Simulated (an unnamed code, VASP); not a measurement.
# Sc2C in two plane-wave programs, part 2 of 2

Wanted: the spread between two codes on one cell, functional and k mesh. The cell is taken from a series of runs on this material, whose earlier steps may have relaxed, scaled, displaced or heated it; both programs get it as it stands.

VASP 6.6.1 and the unnamed code.

So far: The starting structure; the unnamed code: zone-centre phonons, PBEsol.

## 3. VASP: zone-centre phonons, PBEsol

Level of this step: PBEsol; plane waves and PAW (C, Sc_sv) (VASP).

The same cell, functional, mesh and smearing now go to VASP, with its own data sets.

Lines of VASP's logs that name or quote its potential files are left out.

INCAR reads:

```
SYSTEM = Sc2C
PREC = Accurate
ENCUT = 600
EDIFF = 1E-08
NELM = 120
ISMEAR = 1
SIGMA = 0.2
LREAL = .FALSE.
ALGO = Normal
GGA = PS
NBANDS = 19
LASPH = .TRUE.
LORBIT = 11
LWAVE = .FALSE.
LCHARG = .FALSE.
ISIF = 2
IBRION = 8
GGA_COMPAT = .FALSE.
NELMDL = -8
KPAR = 2
```

POSCAR reads:

```
Sc2C
1.0
    3.2768839963      0.0000000000      0.0000000000
   -1.6384419982      2.8378647861      0.0000000000
    0.0000000000      0.0000000000     28.6000000000
C Sc
1 2
Direct
    0.0000000000      0.0000000000      0.3496503497
    0.3333333333      0.6666666667      0.3918216957
    0.6666666667      0.3333333333      0.3074790037
```

KPOINTS reads:

```
Automatic mesh
0
Gamma
18 18 1
0 0 0
```

Potentials, in the order of the species: C and Sc_sv (PBE family, release 64).

Started as:

```
$ mpirun -np 2 vasp_std
```

Numbers of over 12 decimals in the logs are rounded to 6 here.

Log:

```text
[banner, memory and clock lines left out]
running    2 mpi-ranks, on    1 nodes
 distrk:  each k-point on    1 cores,    2 groups
 distr:  one band on    1 cores,    1 groups

 POSCAR found type information on POSCAR C Sc
 POSCAR found :  2 types and       3 ions
|                                                                             |
|               ----> ADVICE to this user running VASP <----                  |
|                                                                             |
|     You enforced a specific xc type in the INCAR file but a different       |
|     [... a line on the potential file left out ...]
|     I HOPE YOU KNOW WHAT YOU ARE DOING!                                     |
|                                                                             |

 LDA part: xc-table for (Slater+PW92), standard interpolation
 POSCAR, INCAR and KPOINTS ok, starting setup
 FFT: planning ... GRIDC
 FFT: planning ... GRID_SOFT
 FFT: planning ... GRID
 WAVECAR not read
 entering main loop
       N       E                     dE             d eps       ncg     rms          rms(c)
DAV:   1     0.431175487730E+03    0.43118E+03   -0.11891E+04  1694   0.117E+03
DAV:   2     0.132898437701E+01   -0.42985E+03   -0.42327E+03  2166   0.496E+02
DAV:   3    -0.312379460372E+02   -0.32567E+02   -0.31936E+02  2347   0.155E+02
DAV:   4    -0.325659313340E+02   -0.13280E+01   -0.13221E+01  2308   0.269E+01
DAV:   5    -0.325973411269E+02   -0.31410E-01   -0.31345E-01  2396   0.398E+00
DAV:   6    -0.325977432858E+02   -0.40216E-03   -0.40178E-03  2308   0.521E-01
DAV:   7    -0.325977546013E+02   -0.11315E-04   -0.11311E-04  2332   0.889E-02
DAV:   8    -0.325977549229E+02   -0.32167E-06   -0.32121E-06  2292   0.155E-02    0.176E+01
DAV:   9    -0.235209166211E+02    0.90768E+01   -0.63689E+01  2467   0.596E+01    0.567E+00
DAV:  10    -0.231233346149E+02    0.39758E+00   -0.19086E+00  2356   0.159E+01    0.311E+00
DAV:  11    -0.230224613767E+02    0.10087E+00   -0.42593E-01  2004   0.661E+00    0.648E-01
DAV:  12    -0.230204649666E+02    0.19964E-02   -0.56672E-02  2257   0.183E+00    0.362E-01
DAV:  13    -0.230208763661E+02   -0.41140E-03   -0.11577E-02  2257   0.829E-01    0.103E-01
DAV:  14    -0.230215623596E+02   -0.68599E-03   -0.21863E-03  2332   0.337E-01    0.510E-02
[...]
DAV:  22    -0.230238863274E+02   -0.78161E-05   -0.22830E-07  1900   0.285E-03    0.103E-03
DAV:  23    -0.230238969674E+02   -0.10640E-04   -0.11939E-06  1615   0.541E-03    0.883E-04
DAV:  24    -0.230238989124E+02   -0.19450E-05   -0.24600E-07  1708   0.358E-03    0.196E-04
DAV:  25    -0.230239000761E+02   -0.11637E-05   -0.26377E-08  1216   0.968E-04    0.938E-05
DAV:  26    -0.230239005345E+02   -0.45838E-06   -0.14826E-08  1234   0.658E-04    0.720E-05
DAV:  27    -0.230239005999E+02   -0.65394E-07   -0.13057E-09  1276   0.267E-04    0.398E-05
DAV:  28    -0.230239006419E+02   -0.41992E-07   -0.20876E-09  1133   0.233E-04    0.227E-05
DAV:  29    -0.230239006437E+02   -0.18395E-08    0.33280E-10  1063   0.182E-04
   1 F= -.23023901E+02 E0= -.23025665E+02  d E =0.529181E-02
 Linear response reoptimize wavefunctions to high precision
DAV:   1    -0.230239006439E+02   -0.23192E-09    0.50283E-10  1079   0.126E-04
DAV:   2    -0.230239006439E+02   -0.90949E-11    0.58812E-10   910   0.952E-05
 Linear response DOF=           4
 Linear response progress:
  Degree of freedom:   1/  4
       N       E                     dE             d eps       ncg     rms          rms(c)
RMM:   1    -0.117899641382E+00   -0.11790E+00    0.78556E-02  6940   0.267E+00
RMM:   2    -0.117568078605E+00    0.33156E-03   -0.52525E-03  5889   0.740E-01    0.165E-01
RMM:   3    -0.118205710239E+00   -0.63763E-03   -0.33034E-03  6655   0.287E-01    0.890E-02
RMM:   4    -0.119198758072E+00   -0.99305E-03   -0.97752E-04  6442   0.200E-01    0.153E-02
RMM:   5    -0.119138902635E+00    0.59855E-04   -0.14563E-04  7083   0.584E-02    0.105E-02
RMM:   6    -0.119124620577E+00    0.14282E-04   -0.16312E-05  6653   0.196E-02    0.146E-03
RMM:   7    -0.119126528299E+00   -0.19077E-05   -0.25401E-06  6965   0.852E-03    0.832E-04
RMM:   8    -0.119124978928E+00    0.15494E-05   -0.48084E-07  6818   0.288E-03    0.279E-04
RMM:   9    -0.119124759665E+00    0.21926E-06   -0.13414E-07  6854   0.122E-03    0.459E-05
RMM:  10    -0.119125069272E+00   -0.30961E-06   -0.74628E-08  7419   0.665E-04    0.184E-05
RMM:  11    -0.119125101227E+00   -0.31955E-07   -0.66294E-08  7261   0.500E-04    0.899E-06
RMM:  12    -0.119125115488E+00   -0.14261E-07   -0.65439E-08  6943   0.448E-04    0.135E-06
RMM:  13    -0.119125120305E+00   -0.48171E-08   -0.65451E-08  6920   0.427E-04    0.910E-07
 first order change of Fermi-energy   0.10679E-01
 force on displaced ion       1 direction 1 :  -9.662   0.000   0.000
 Linear response progress:
  Degree of freedom:   2/  4
       N       E                     dE             d eps       ncg     rms          rms(c)
RMM:   1    -0.134668495839E+00   -0.13467E+00    0.11094E-01  2846   0.223E+00
RMM:   2    -0.136593604968E+00   -0.19251E-02   -0.41442E-03  2242   0.697E-01    0.310E-01
RMM:   3    -0.136058057551E+00    0.53555E-03   -0.24264E-03  2398   0.583E-01    0.217E-01
RMM:   4    -0.137179562167E+00   -0.11215E-02   -0.18692E-03  2191   0.422E-01    0.124E-01
RMM:   5    -0.136971664191E+00    0.20790E-03   -0.79334E-04  2185   0.273E-01    0.432E-02
RMM:   6    -0.137080629059E+00   -0.10896E-03   -0.30128E-04  2448   0.855E-02    0.108E-02
RMM:   7    -0.137013384793E+00    0.67244E-04   -0.44239E-05  2627   0.322E-02    0.535E-03
RMM:   8    -0.137047463929E+00   -0.34079E-04   -0.12895E-05  2835   0.141E-02    0.215E-03
RMM:   9    -0.137041107932E+00    0.63560E-05   -0.81617E-07  2333   0.696E-03    0.860E-04
RMM:  10    -0.137049483096E+00   -0.83752E-05   -0.16791E-07  2867   0.267E-03    0.316E-04
RMM:  11    -0.137052254109E+00   -0.27710E-05   -0.97343E-09  2623   0.165E-03    0.137E-04
RMM:  12    -0.137053212943E+00   -0.95883E-06   -0.77410E-08  2566   0.789E-04    0.813E-05
RMM:  13    -0.137053968880E+00   -0.75594E-06   -0.80271E-08  2617   0.614E-04    0.575E-05
RMM:  14    -0.137053628436E+00    0.34044E-06   -0.77042E-08  2798   0.453E-04    0.210E-05
RMM:  15    -0.137053604550E+00    0.23886E-07   -0.76215E-08  2747   0.394E-04    0.120E-05
RMM:  16    -0.137053440065E+00    0.16448E-06   -0.86832E-08  2762   0.388E-04    0.138E-05
RMM:  17    -0.137053564599E+00   -0.12453E-06   -0.10324E-07  2737   0.370E-04    0.607E-06
RMM:  18    -0.137053550493E+00    0.14106E-07   -0.90891E-08  2827   0.361E-04    0.174E-06
RMM:  19    -0.137053563088E+00   -0.12595E-07   -0.11059E-07  2859   0.359E-04    0.344E-06
RMM:  20    -0.137053538010E+00    0.25078E-07   -0.10881E-07  2766   0.361E-04    0.130E-06
RMM:  21    -0.137053542617E+00   -0.46063E-08   -0.12397E-07  2816   0.354E-04    0.882E-07
RMM:  22    -0.137053535041E+00    0.75756E-08   -0.28933E-08  2581   0.355E-04    0.223E-07
 first order change of Fermi-energy   0.25892E-01
 force on displaced ion       1 direction 3 :   0.000   0.000  -3.509
 Linear response progress:
  Degree of freedom:   3/  4
       N       E                     dE             d eps       ncg     rms          rms(c)
RMM:   1    -0.736613491799E+00   -0.73661E+00   -0.67092E+01  6272   0.202E+02
RMM:   2    -0.730364802597E+00    0.62487E-02   -0.26592E-01  9605   0.524E+00    0.149E-01
RMM:   3    -0.730822642110E+00   -0.45784E-03   -0.11614E-02 10749   0.959E-01    0.688E-02
RMM:   4    -0.729893529005E+00    0.92911E-03   -0.18182E-03 12880   0.278E-01    0.331E-02
RMM:   5    -0.729376311926E+00    0.51722E-03   -0.18136E-04 12985   0.919E-02    0.744E-03
RMM:   6    -0.729452586650E+00   -0.76275E-04   -0.28344E-05 11267   0.450E-02    0.528E-03
RMM:   7    -0.729477217460E+00   -0.24631E-04   -0.75020E-06 11670   0.224E-02    0.325E-03
RMM:   8    -0.729500436944E+00   -0.23219E-04   -0.33748E-06 12950   0.975E-03    0.230E-03
RMM:   9    -0.729552402197E+00   -0.51965E-04   -0.11288E-06 11732   0.660E-03    0.478E-04
RMM:  10    -0.729549938782E+00    0.24634E-05   -0.51256E-07 12279   0.382E-03    0.127E-04
RMM:  11    -0.729550349495E+00   -0.41071E-06   -0.26451E-07 13394   0.251E-03    0.698E-05
RMM:  12    -0.729550695960E+00   -0.34647E-06   -0.20698E-07 12203   0.213E-03    0.251E-05
RMM:  13    -0.729550679438E+00    0.16523E-07   -0.16058E-07 13293   0.192E-03    0.223E-05
RMM:  14    -0.729550847037E+00   -0.16760E-06   -0.15835E-07 12926   0.184E-03    0.155E-05
[...]
RMM:  23    -0.729551107403E+00   -0.42684E-08   -0.13134E-07 14180   0.167E-03    0.128E-06
RMM:  24    -0.729551107402E+00    0.10177E-11   -0.13158E-07 12862   0.167E-03    0.159E-06
RMM:  25    -0.729551110066E+00   -0.26641E-08   -0.13794E-07 13511   0.167E-03    0.124E-06
RMM:  26    -0.729551112214E+00   -0.21482E-08   -0.14585E-07 13840   0.167E-03    0.953E-07
RMM:  27    -0.729551112917E+00   -0.70326E-09   -0.15815E-07 12719   0.167E-03    0.107E-06
RMM:  28    -0.729551112628E+00    0.28928E-09   -0.14474E-07 12656   0.167E-03    0.121E-06
RMM:  29    -0.729551112650E+00   -0.21946E-10   -0.11145E-07 12629   0.167E-03    0.127E-06
RMM:  30    -0.729551112994E+00   -0.34396E-09   -0.80252E-08 12721   0.167E-03    0.126E-06
 first order change of Fermi-energy   0.26165E-04
 force on displaced ion       2 direction 1 :  -6.298   0.001  -0.000
 Linear response progress:
  Degree of freedom:   4/  4
       N       E                     dE             d eps       ncg     rms          rms(c)
RMM:   1    -0.885969797637E+00   -0.88597E+00   -0.67884E+01  1409   0.202E+02
RMM:   2    -0.877773736054E+00    0.81961E-02   -0.26539E-01  2198   0.548E+00    0.251E-01
RMM:   3    -0.879067882684E+00   -0.12941E-02   -0.80399E-03  2255   0.101E+00    0.152E-01
RMM:   4    -0.878949626307E+00    0.11826E-03   -0.26275E-03  2189   0.492E-01    0.130E-01
RMM:   5    -0.877718212935E+00    0.12314E-02   -0.46338E-04  2045   0.233E-01    0.321E-02
RMM:   6    -0.877674052847E+00    0.44160E-04   -0.51564E-04  2993   0.834E-02    0.161E-02
RMM:   7    -0.877703574139E+00   -0.29521E-04   -0.35789E-05  2379   0.519E-02    0.939E-03
RMM:   8    -0.877710042209E+00   -0.64681E-05   -0.17171E-05  2813   0.230E-02    0.476E-03
RMM:   9    -0.877747893003E+00   -0.37851E-04   -0.60811E-06  2532   0.166E-02    0.144E-03
RMM:  10    -0.877766344388E+00   -0.18451E-04   -0.20084E-06  2727   0.834E-03    0.790E-04
RMM:  11    -0.877765930992E+00    0.41340E-06   -0.99239E-07  3002   0.454E-03    0.425E-04
RMM:  12    -0.877762998532E+00    0.29325E-05   -0.60160E-07  2787   0.289E-03    0.147E-04
RMM:  13    -0.877763759410E+00   -0.76088E-06   -0.45780E-07  2837   0.232E-03    0.196E-04
RMM:  14    -0.877763336550E+00    0.42286E-06   -0.28372E-07  2944   0.183E-03    0.136E-04
[...]
RMM:  29    -0.877762246060E+00   -0.99716E-09   -0.21243E-07  3137   0.136E-03    0.218E-06
RMM:  30    -0.877762243582E+00    0.24779E-08   -0.21226E-07  2979   0.136E-03    0.890E-07
RMM:  31    -0.877762242642E+00    0.93971E-09   -0.21269E-07  3213   0.136E-03    0.144E-07
RMM:  32    -0.877762242381E+00    0.26162E-09   -0.21285E-07  3128   0.136E-03    0.343E-07
RMM:  33    -0.877762242979E+00   -0.59808E-09   -0.21270E-07  2988   0.136E-03    0.296E-07
RMM:  34    -0.877762243149E+00   -0.16991E-09   -0.21194E-07  2888   0.136E-03    0.235E-07
RMM:  35    -0.877762243232E+00   -0.83842E-10   -0.21142E-07  2959   0.135E-03    0.114E-07
RMM:  36    -0.877762243441E+00   -0.20881E-09   -0.20818E-07  2762   0.135E-03    0.583E-08
 first order change of Fermi-energy  -0.52556E-01
 force on displaced ion       2 direction 3 :  -0.000  -0.000  -8.237
 Linear response finished
```

From OUTCAR (step 3):

```text
ion  position               nearest neighbor table
   1  0.000  0.000  0.350-   3 2.24   2 2.24   3 2.24   2 2.24   3 2.24   2 2.24
   2  0.333  0.667  0.392-   1 2.24   1 2.24   1 2.24   3 3.07   3 3.07   3 3.07
   3  0.667  0.333  0.307-   1 2.24   1 2.24   1 2.24   2 3.07   2 3.07   2 3.07

  LATTYP: Found a hexagonal cell.
 ALAT       =     3.2768839963
 C/A-ratio  =     8.7278036184

 Subroutine GETGRP returns: Found 12 space group operations
 (whereof  6 operations were pure point group operations)

The static configuration has the point symmetry C_3v.
 The point group associated with its full space group is D_3d.

 Found     37 irreducible k-points:

   k-points           NKPTS =     37   k-points in BZ     NKDIM =     37   number of bands    NBANDS=     19

   dimension x,y,z NGX =    28 NGY =   28 NGZ =  240
   dimension x,y,z NGXF=    56 NGYF=   56 NGZF=  480

   ENCUT  =  600.0 eV  44.10 Ry    6.64 a.u.   6.54  6.54 57.12*2*pi/ulx,y,z

   NELECT =      26.0000    total number of electrons

 k-points in reciprocal lattice and weights: Automatic mesh
   0.00000000  0.00000000  0.00000000       0.003
   0.05555556  0.00000000  0.00000000       0.019
   0.11111111  0.00000000  0.00000000       0.019
   0.16666667  0.00000000  0.00000000       0.019
   0.22222222  0.00000000  0.00000000       0.019
   0.27777778  0.00000000  0.00000000       0.019
   0.33333333  0.00000000  0.00000000       0.019
   0.38888889  0.00000000  0.00000000       0.019
   0.44444444  0.00000000  0.00000000       0.019
[...]
0.33333333  0.27777778  0.00000000       0.037
   0.33333333  0.33333333  0.00000000       0.006

 average (electrostatic) potential at core
       1 -56.0401       2 -52.7091       3 -52.7091

  Total        0.0992088      0.0992088      0.0919366     -0.0000000      0.0000000      0.0000000
  in kB        0.5976434      0.5976434      0.5538347     -0.0000000      0.0000000      0.0000000
  external PRESSURE =       0.5830405 kB  Pullay stress =       0.0000000 kB

  energy-cutoff  :      600.00
  volume of cell :      265.96
      direct lattice vectors                 reciprocal lattice vectors
     3.276883996  0.000000000  0.000000000     0.305167959  0.176188803  0.000000000
    -1.638441998  2.837864786  0.000000000     0.000000000  0.352377606  0.000000000
     0.000000000  0.000000000 28.600000000     0.000000000  0.000000000  0.034965035

 POSITION                                       TOTAL-FORCE (eV/Angst)
 -----------------------------------------------------------------------------------
      0.00000      0.00000     10.00000         0.000000      0.000000      0.000000
     -0.00000      1.89191     11.20610         0.000000     -0.000000      0.046783
      1.63844      0.94595      8.79390        -0.000000     -0.000000     -0.046783
 -----------------------------------------------------------------------------------
    total drift:                               -0.000000      0.000000      0.000018

 Eigenvectors and eigenvalues of the dynamical matrix
 ----------------------------------------------------

   1 f  =   14.926933 THz    93.788688 2PiTHz  497.908902 cm-1    61.732808 meV
             X         Y         Z           dx          dy          dz
      0.000000  0.000000 10.000000    -0.361519    0.866967   -0.000000
     -0.000000  1.891910 11.206100     0.093355   -0.223878   -0.000000
      1.638442  0.945955  8.793900     0.093355   -0.223878   -0.000000

   2 f  =   14.926933 THz    93.788688 2PiTHz  497.908902 cm-1    61.732808 meV
             X         Y         Z           dx          dy          dz
      0.000000  0.000000 10.000000    -0.866967   -0.361519    0.000000
     -0.000000  1.891910 11.206100     0.223878    0.093355   -0.000000
      1.638442  0.945955  8.793900     0.223878    0.093355    0.000000

   3 f  =    9.013284 THz    56.632131 2PiTHz  300.650779 cm-1    37.275929 meV
             X         Y         Z           dx          dy          dz
      0.000000  0.000000 10.000000    -0.000000   -0.000000   -0.937448
     -0.000000  1.891910 11.206100     0.000000    0.000000    0.246162
      1.638442  0.945955  8.793900    -0.000000   -0.000000    0.246162

   4 f  =    8.928212 THz    56.097609 2PiTHz  297.813087 cm-1    36.924100 meV
             X         Y         Z           dx          dy          dz
      0.000000  0.000000 10.000000    -0.000000    0.000000    0.000000
     -0.000000  1.891910 11.206100     0.000000   -0.000000    0.707107
      1.638442  0.945955  8.793900    -0.000000    0.000000   -0.707107

   5 f  =    6.500781 THz    40.845613 2PiTHz  216.842719 cm-1    26.885059 meV
             X         Y         Z           dx          dy          dz
      0.000000  0.000000 10.000000     0.000000   -0.000000    0.000000
     -0.000000  1.891910 11.206100    -0.272147    0.652638   -0.000000
      1.638442  0.945955  8.793900     0.272147   -0.652638   -0.000000

   6 f  =    6.500781 THz    40.845613 2PiTHz  216.842719 cm-1    26.885059 meV
             X         Y         Z           dx          dy          dz
      0.000000  0.000000 10.000000    -0.000000   -0.000000    0.000000
     -0.000000  1.891910 11.206100     0.652638    0.272147   -0.000000
      1.638442  0.945955  8.793900    -0.652638   -0.272147   -0.000000

   7 f/i=    0.003959 THz     0.024878 2PiTHz    0.132075 cm-1     0.016375 meV
             X         Y         Z           dx          dy          dz
      0.000000  0.000000 10.000000     0.005824    0.342985    0.000000
     -0.000000  1.891910 11.206100     0.011277    0.664106    0.000000
      1.638442  0.945955  8.793900     0.011277    0.664106    0.000000

   8 f/i=    0.003959 THz     0.024878 2PiTHz    0.132075 cm-1     0.016375 meV
             X         Y         Z           dx          dy          dz
      0.000000  0.000000 10.000000    -0.342985    0.005824    0.000000
     -0.000000  1.891910 11.206100    -0.664106    0.011277    0.000000
      1.638442  0.945955  8.793900    -0.664106    0.011277    0.000000

   9 f/i=    0.046508 THz     0.292220 2PiTHz    1.551349 cm-1     0.192343 meV
             X         Y         Z           dx          dy          dz
      0.000000  0.000000 10.000000     0.000000   -0.000000    0.348126
     -0.000000  1.891910 11.206100     0.000000   -0.000000    0.662876
      1.638442  0.945955  8.793900     0.000000   -0.000000    0.662876

 ELASTIC MODULI CONTR FROM IONIC RELAXATION (kBar)
 Direction    XX          YY          ZZ          XY          YZ          ZX
 --------------------------------------------------------------------------------
 XX         -74.2751    -71.0061   -136.0026      0.0000     15.8098     -0.0000
 YY         -71.0061    -74.2751   -136.0026      0.0000    -15.8098      0.0000
 ZZ        -136.0026   -136.0026   -254.6333      0.0000      0.0000      0.0000
 XY           0.0000      0.0000      0.0000     -1.6345      0.0000     12.7208
 YZ          15.8098    -15.8098      0.0000      0.0000   -152.9199      0.0000
 ZX          -0.0000      0.0000      0.0000     12.7208      0.0000    -99.0017
 --------------------------------------------------------------------------------
```

## 4. Comparison

Known differences besides the potentials themselves: the unnamed code cuts the interaction across the vacuum, VASP repeats the sheet without a dipole correction; VASP's run holds the zone centre alone; the cutoff is 420 eV in the unnamed code and 600 eV in VASP; the unnamed code makes its cores anew for this functional, VASP keeps those of its PBE data sets. Total energies have different zeros and are not compared.

The two programs side by side:

| quantity | unnamed code | VASP | difference |
| --- | --- | --- | --- |
| optical mode 1 to 2 (cm⁻¹) | 216.0 | 216.8 | -0.39 % |
| optical mode 3 (cm⁻¹) | 296.2 | 297.8 | -0.55 % |
| optical mode 4 (cm⁻¹) | 297.5 | 300.7 | -1.04 % |
| optical mode 5 to 6 (cm⁻¹) | 494.7 | 497.9 | -0.64 % |

Modes are paired by rising frequency, not by their patterns, so a pair may set unlike modes beside each other; they are those without the splitting of longitudinal modes. Where the cell holds vacuum, a pressure given here is an average over it and none of the material.

## 5. Outcome

```
r.m.s. difference of the optical zone-centre modes, each program's sorted by frequency (zone-centre phonons, PBEsol) : 2.4 cm⁻¹
difference in optical mode 4 (zone-centre phonons, PBEsol)                                                           : -1.0 %
```

**Reading.** The r.m.s. difference of the optical zone-centre modes, each program's sorted by frequency is 2.4 cm⁻¹ (zone-centre phonons, PBEsol). Among the rows given in per cent, the largest difference of the zone-centre phonons, PBEsol pair is in optical mode 4, -1.0 %. Such differences can come from data sets, numerical settings and the points named under the comparisons, not from the functional's error against experiment.

[Lines on the potential files, build, host, timing and source positions are cut from VASP's logs without a mark.]

[Logs are printed without paths, hosts, clocks, repeated set-up lines and the standing remarks that a program may print on its own settings, such as how far it seeks lower states.]

[Hosts, paths, dates, database ids (printed as entryN), source tags and the programs' standing remarks are cut or masked in the printed files.]

[VASP runs that did not converge can be left out without a line of their own.]
